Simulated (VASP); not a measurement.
**MnSe with optB86b-vdW + U: from relaxation to properties**

What structure does MnSe take at this level, and what are its properties? The steps: magnetic start: ferromagnetic, magnetic start: antiferromagnetic, q = (0, 0, 1/2), magnetic start: antiferromagnetic, q = (1/2, 1/2, 0), the orders side by side, full relaxation (optB86b-vdW + U), second relaxation, single point with fields (optB86b-vdW + U), bands along the symmetry lines (optB86b-vdW + U), total and projected DOS (optB86b-vdW + U), volume scan with optB86b-vdW + U, fit for optB86b-vdW + U and optical spectrum (optB86b-vdW + U). The start is a cell from a database of measured crystal structures.

Main program and level: VASP 6.6.1; optB86b-vdW, DFT+U (Mn d 5 eV), spin-polarised from a ferromagnetic start (one magnetic atom a cell); plane waves and PAW (Mn_pv, Se), in the first sound run; inputs show where later runs differ.

The database entry behind the starting cell differs from later determinations by our own check (about 0.4 % short), so it need not match the best structure at ambient conditions.

## 1. Set-up

It takes space group Fm-3m (No. 225, cubic). Conventional cell: a = 5.440 Å, b = 5.440 Å, c = 5.440 Å, α = 90.00°, β = 90.00°, γ = 90.00°. Nearest to Mn lie 6 Se at 2.72 Å. Nearest to Se lie 6 Mn at 2.72 Å. Farther neighbours and most contacts between anions are not listed.

## 2. Magnetic start: ferromagnetic

The properties of a magnet depend on its order, so a few collinear patterns are compared first on the cell as listed, beginning with all moments parallel. optB86b-vdW pairs nonlocal correlation with a less repulsive exchange of B86b form. LUSE_VDW switches on a nonlocal correlation term for dispersion. A Hubbard U penalises fractional filling of the localised shell, which semilocal functionals favour.

Contents of INCAR:

```
SYSTEM = MnSe
PREC = Accurate
ENCUT = 400
EDIFF = 1E-06
NELM = 100
ISMEAR = 0
SIGMA = 0.05
LREAL = .FALSE.
ALGO = Normal
GGA = MK
AGGAC = 0
LUSE_VDW = .TRUE.
PARAM1 = 0.1234
PARAM2 = 1
LASPH = .TRUE.
NBANDS = 19
ISPIN = 2
MAGMOM = 4 0
LDAU = .TRUE.
LDAUTYPE = 2
LDAUL = 2 -1
LDAUU = 5 0
LDAUJ = 0 0
LDAUPRINT = 1
LMAXMIX = 4
LORBIT = 11
LWAVE = .FALSE.
LCHARG = .FALSE.
KPAR = 4
ISIF = 2
```

Contents of POSCAR:

```
MnSe
1.0
    0.0000000000      2.7200000000      2.7200000000
    2.7200000000      0.0000000000      2.7200000000
    2.7200000000      2.7200000000      0.0000000000
Mn Se
1 1
Direct
    0.0000000000      0.0000000000      0.0000000000
    0.5000000000      0.5000000000      0.5000000000
```

Contents of KPOINTS:

```
Automatic mesh
0
Gamma
7 7 7
0 0 0
```

The projector-augmented-wave data sets are Mn_pv and Se (PBE family, release 64).

On the command line:

```
> mpirun -np 4 vasp_std
```

Output:

```text
[banner, memory and clock lines left out]
running    4 mpi-ranks, on    1 nodes
 distrk:  each k-point on    1 cores,    4 groups
 distr:  one band on    1 cores,    1 groups

 POSCAR found type information on POSCAR MnSe
 POSCAR found :  2 types and       2 ions
|                                                                             |
|               ----> ADVICE to this user running VASP <----                  |
|                                                                             |
|     You have switched on vdW-DFT.                                           |
|     This routine was written and supplied by Jiri Klimes. We recommend      |
|     that you carefully read and cite the following publications:            |
|       J. Klimes, D.R. Bowler, A. Michelides                                 |
|          J. Phys.: Cond Matt. 22 022201 (2010)                              |
|       J. Klimes, D.R. Bowler, A. Michelides                                 |
|          Phys. Rev. B. 83, 195131 (2011)                                    |
|     and references therein.                                                 |
|                                                                             |

|                                                                             |
|               ----> ADVICE to this user running VASP <----                  |
|                                                                             |
|     You enforced a specific xc type in the INCAR file but a different       |
|     [... a line on the potential file left out ...]
|     I HOPE YOU KNOW WHAT YOU ARE DOING!                                     |
|                                                                             |

 LDA part: xc-table for (Slater+PW92), standard interpolation
 POSCAR, INCAR and KPOINTS ok, starting setup
 FFT: planning ... GRIDC
 FFT: planning ... GRID_SOFT
 FFT: planning ... GRID
 WAVECAR not read
 entering main loop
       N       E                     dE             d eps       ncg     rms          rms(c)
DAV:   1     0.139609455813E+03    0.13961E+03   -0.89722E+03  1552   0.827E+02
DAV:   2     0.525294942601E+00   -0.13908E+03   -0.13136E+03  1610   0.253E+02
DAV:   3    -0.560144659206E+01   -0.61267E+01   -0.60739E+01  1763   0.602E+01
DAV:   4    -0.566373043657E+01   -0.62284E-01   -0.62265E-01  1688   0.623E+00
DAV:   5    -0.566456262544E+01   -0.83219E-03   -0.83218E-03  1683   0.730E-01    0.984E+00
DAV:   6    -0.651826918180E+01   -0.85371E+00   -0.59596E+00  1664   0.278E+01    0.105E+01
DAV:   7    -0.689866163688E+01   -0.38039E+00   -0.57418E-01  1607   0.701E+00    0.601E+00
DAV:   8    -0.697854205328E+01   -0.79880E-01   -0.73827E-02  1604   0.262E+00    0.322E+00
DAV:   9    -0.699065330547E+01   -0.12111E-01   -0.18493E-02  1687   0.142E+00    0.378E-01
DAV:  10    -0.699040271310E+01    0.25059E-03   -0.31511E-03  1653   0.615E-01    0.204E-01
DAV:  11    -0.699093583156E+01   -0.53312E-03   -0.36995E-04  1653   0.207E-01    0.725E-02
DAV:  12    -0.699102269780E+01   -0.86866E-04   -0.81836E-05  1690   0.974E-02    0.418E-02
DAV:  13    -0.699104235596E+01   -0.19658E-04   -0.10678E-05  1624   0.248E-02    0.207E-02
DAV:  14    -0.699104465456E+01   -0.22986E-05   -0.34866E-06  1607   0.143E-02    0.543E-03
DAV:  15    -0.699104637644E+01   -0.17219E-05   -0.38883E-07  1134   0.554E-03    0.158E-03
DAV:  16    -0.699104630832E+01    0.68121E-07   -0.27747E-08   799   0.163E-03
   1 F= -.69910463E+01 E0= -.69910463E+01  d E =-.939436E-15  mag=     5.0000
```

It took 38 s on 4 MPI ranks of AMD EPYC 7R43, shared host; peak memory 1.2 GiB; 2.5 min of CPU time.

Lines that name or quote the potential files are left out of all logs, and their timing lines are given in words.

Parts of OUTCAR (step 2):

```text
ion  position               nearest neighbor table
   1  0.000  0.000  0.000-   2 2.72   2 2.72   2 2.72   2 2.72   2 2.72   2 2.72
   2  0.500  0.500  0.500-   1 2.72   1 2.72   1 2.72   1 2.72   1 2.72   1 2.72

  LATTYP: Found a face centered cubic cell.
 ALAT       =     5.4400000000

 Subroutine GETGRP returns: Found 48 space group operations
 (whereof 48 operations were pure point group operations)

The static configuration has the point symmetry O_h .

 Found     20 irreducible k-points:

   k-points           NKPTS =     20   k-points in BZ     NKDIM =     20   number of bands    NBANDS=     19

   dimension x,y,z NGX =    28 NGY =   28 NGZ =   28
   dimension x,y,z NGXF=    56 NGYF=   56 NGZF=   56

   ENCUT  =  400.0 eV  29.40 Ry    5.42 a.u.   6.27  6.27  6.27*2*pi/ulx,y,z

   NELECT =      19.0000    total number of electrons

 k-points in reciprocal lattice and weights: Automatic mesh
   0.00000000  0.00000000  0.00000000       0.003
   0.14285714  0.00000000  0.00000000       0.023
   0.28571429  0.00000000  0.00000000       0.023
   0.42857143  0.00000000  0.00000000       0.023
   0.14285714  0.14285714  0.00000000       0.017
   0.28571429  0.14285714  0.00000000       0.070
   0.42857143  0.14285714  0.00000000       0.070
  -0.42857143  0.14285714  0.00000000       0.070
  -0.28571429  0.14285714  0.00000000       0.070
[...]
-0.42857143  0.42857143  0.14285714       0.070
  -0.28571429  0.42857143  0.14285714       0.070

atom =   1  type =  1  l = 2

 onsite density matrix

spin component  1

  0.9375  0.0000  0.0000  0.0000 -0.0000
  0.0000  0.9375 -0.0000 -0.0000  0.0000
  0.0000 -0.0000  0.9564  0.0000 -0.0000
  0.0000 -0.0000  0.0000  0.9375 -0.0000
 -0.0000  0.0000 -0.0000 -0.0000  0.9564

spin component  2

  0.0131  0.0000 -0.0000 -0.0000  0.0000
  0.0000  0.0131  0.0000  0.0000 -0.0000
 -0.0000  0.0000  0.0707  0.0000  0.0000
 -0.0000  0.0000  0.0000  0.0131  0.0000
  0.0000 -0.0000  0.0000  0.0000  0.0707

 occupancies and eigenvectors

  o =  0.0131  v =  0.0000  0.0000  0.0000  0.0000  0.0000  1.0000 -0.0038  0.0000  0.0012 -0.0000      0.0000  0.0000  0.0000  0.0000  0.0000  0.0000  0.0000  0.0000  0.0000  0.0000
  o =  0.0131  v =  0.0000  0.0000  0.0000  0.0000  0.0000 -0.0039 -0.9842 -0.0000  0.1771 -0.0000      0.0000  0.0000  0.0000  0.0000  0.0000  0.0000  0.0000  0.0000  0.0000  0.0000
  o =  0.0131  v =  0.0000  0.0000  0.0000  0.0000  0.0000  0.0005 -0.1771  0.0000 -0.9842  0.0000      0.0000  0.0000  0.0000  0.0000  0.0000  0.0000  0.0000  0.0000  0.0000  0.0000
  o =  0.0707  v =  0.0000  0.0000  0.0000  0.0000  0.0000 -0.0000  0.0000  0.0271 -0.0000 -0.9996      0.0000  0.0000  0.0000  0.0000  0.0000  0.0000  0.0000  0.0000  0.0000  0.0000
  o =  0.0707  v =  0.0000  0.0000  0.0000  0.0000  0.0000  0.0000 -0.0000 -0.9996 -0.0000 -0.0271      0.0000  0.0000  0.0000  0.0000  0.0000  0.0000  0.0000  0.0000  0.0000  0.0000
  o =  0.9375  v =  1.0000  0.0000  0.0000  0.0000  0.0000  0.0000  0.0000  0.0000  0.0000  0.0000      0.0000  0.0000  0.0000  0.0000  0.0000  0.0000  0.0000  0.0000  0.0000  0.0000
  o =  0.9375  v =  0.0000 -0.0257 -0.0000  0.9997 -0.0000  0.0000  0.0000  0.0000  0.0000  0.0000      0.0000  0.0000  0.0000  0.0000  0.0000  0.0000  0.0000  0.0000  0.0000  0.0000
  o =  0.9375  v =  0.0000 -0.9997  0.0000 -0.0257 -0.0000  0.0000  0.0000  0.0000  0.0000  0.0000      0.0000  0.0000  0.0000  0.0000  0.0000  0.0000  0.0000  0.0000  0.0000  0.0000
  o =  0.9564  v =  0.0000  0.0000  1.0000  0.0000  0.0041  0.0000  0.0000  0.0000  0.0000  0.0000      0.0000  0.0000  0.0000  0.0000  0.0000  0.0000  0.0000  0.0000  0.0000  0.0000
  o =  0.9564  v =  0.0000 -0.0000 -0.0041  0.0000  1.0000  0.0000  0.0000  0.0000  0.0000  0.0000      0.0000  0.0000  0.0000  0.0000  0.0000  0.0000  0.0000  0.0000  0.0000  0.0000

 average (electrostatic) potential at core
       1 -69.7915       2 -52.5017

 E-fermi :   5.7557

 spin component 1
 k-point     1 :       0.0000    0.0000    0.0000
  band No.  band energies     occupation
    ...
      8      -0.1049      1.00000
      9      -0.1049      1.00000
     10       4.3588      1.00000
     11       4.3588      1.00000
     12       4.3588      1.00000
     13       6.7297      0.00000
     14      13.5678      0.00000
     15      13.5678      0.00000
     16      13.5678      0.00000
     17      15.2501      0.00000
    ...

 k-point     2 :       0.1429    0.0000    0.0000
  band No.  band energies     occupation
    ...
      8      -0.0596      1.00000
      9      -0.0596      1.00000
     10       2.9520      1.00000
     11       4.5436      1.00000
     12       4.5436      1.00000
     13       8.0637      0.00000
     14      12.4100      0.00000
     15      13.2968      0.00000
     16      13.2968      0.00000
     17      14.7465      0.00000
    ...

 k-point     3 :       0.2857    0.0000    0.0000
  band No.  band energies     occupation
    ...
      8       0.0560      1.00000
      9       0.0560      1.00000
     10       1.4606      1.00000
     11       4.9543      1.00000
     12       4.9543      1.00000
     13       8.7183      0.00000
     14      11.7672      0.00000
     15      11.7672      0.00000
     16      12.5468      0.00000
     17      15.2089      0.00000
    ...

 k-point     4 :       0.4286    0.0000    0.0000
  band No.  band energies     occupation
    ...
      8       0.1525      1.00000
      9       0.1525      1.00000
     10       0.9797      1.00000
     11       5.3025      1.00000
     12       5.3025      1.00000
     13       8.2930      0.00000
     14      10.7347      0.00000
     15      10.7347      0.00000
     16      13.2885      0.00000
     17      16.3513      0.00000
    ...

 k-point     5 :       0.1429    0.1429    0.0000
  band No.  band energies     occupation
    ...
      8      -0.0820      1.00000
      9      -0.0820      1.00000
     10       3.3516      1.00000
     11       4.0688      1.00000
     12       4.0688      1.00000
     13       8.6888      0.00000
     14      12.1531      0.00000
     15      12.2168      0.00000
     16      13.6662      0.00000
     17      13.6662      0.00000
    ...

 k-point     6 :       0.2857    0.1429    0.0000
  band No.  band energies     occupation
    ...
      8      -0.0153      1.00000
      9       0.0578      1.00000
     10       2.0145      1.00000
     11       4.0340      1.00000
     12       4.4016      1.00000
     13       9.4408      0.00000
     14      10.8043      0.00000
     15      11.8732      0.00000
     16      13.2453      0.00000
     17      14.5894      0.00000
    ...

Total vdW correction in eV:      3.4075110

  Total        0.7446084      0.7446084      0.7446084     -0.0000000      0.0000000      0.0000000
  in kB       29.6416095     29.6416095     29.6416095     -0.0000000      0.0000000      0.0000000
  external PRESSURE =      29.6416095 kB  Pullay stress =       0.0000000 kB

  energy-cutoff  :      400.00
  volume of cell :       40.25
      direct lattice vectors                 reciprocal lattice vectors
     0.000000000  2.720000000  2.720000000    -0.183823529  0.183823529  0.183823529
     2.720000000  0.000000000  2.720000000     0.183823529 -0.183823529  0.183823529
     2.720000000  2.720000000  0.000000000     0.183823529  0.183823529 -0.183823529

 POSITION                                       TOTAL-FORCE (eV/Angst)
 -----------------------------------------------------------------------------------
      0.00000      0.00000      0.00000        -0.000000      0.000000     -0.000000
      2.72000      2.72000      2.72000         0.000000     -0.000000      0.000000
 -----------------------------------------------------------------------------------
    total drift:                               -0.000000      0.000000      0.000000

  FREE ENERGIE OF THE ION-ELECTRON SYSTEM (eV)
  ---------------------------------------------------
  free  energy   TOTEN  =        -6.9910463083 eV

  energy  without entropy=       -6.9910463083  energy(sigma->0) =       -6.99104631

Total vdW correction in eV:      3.4075035

 total charge
# of ion       s       p       d       tot
------------------------------------------
    1        0.230   6.168   4.889  11.286
    2        1.443   2.475   0.022   3.940
--------------------------------------------------
tot          1.673   8.643   4.911  15.227

 magnetization (x)
# of ion       s       p       d       tot
------------------------------------------
    1        0.049   0.038   4.534   4.621
    2        0.017   0.040   0.012   0.068
--------------------------------------------------
tot          0.066   0.078   4.546   4.689

[... 6 further parts left out ...]
```

The gap is read on the k-mesh alone, so it is an upper bound where the band edges lie off the mesh, and a coarse mesh can show a gap where there is none. Direct gaps are counted within one spin. The PAW data sets were made with PBE, which is usual practice but a small mismatch for other functionals. At this level the cell is under a pressure of 3.0 GPa, so at these settings it is away from equilibrium.

Numbers from this step:

```yaml
scf_cycles: 16
electrons: 19
bands: 19
irreducible_k_points: 20
symmetry_operations: 48
free_energy_toten: -6.991 eV
fermi_energy: 5.756 eV
pressure: 2.964 GPa
moment_of_the_cell_from_the_last_line_of_the_log: 5 μB
metallic_judged_on_the_points_sampled: no
valence_top_at_k: -0.2857, 0.1429, 0
conduction_bottom_at_k: 0.4286, 0.4286, 0
least_direct_gap_on_the_k_mesh_within_one_spin: 2.371 eV
gap_on_the_k_mesh: 0.6636 eV
```

Spin moment in the PAW sphere by atom:

```csv
atom,spin moment in the PAW sphere (μB)
Mn1,4.62
Se2,0.07
```

The run ends ferromagnetic with a largest moment of 4.62 μB, and the mesh shows a gap of 0.66 eV.

(Continued in part 2 of 10.)

[Lines on the potential files, build, host, timing and source positions are cut from VASP's logs without a mark.]

[Logs are printed without paths, hosts, clocks, repeated set-up lines and the standing remarks that a program may print on its own settings, such as how far it seeks lower states.]

[Hosts, paths, dates, database ids (printed as entryN), source tags and the programs' standing remarks are cut or masked in the printed files.]

[A measured line is paired with the nearest computed mode of its activity, which favours agreement.]

[In band tables of VASP the shares of atoms and orbitals are scaled to a sum of 1 inside the atoms' spheres.]
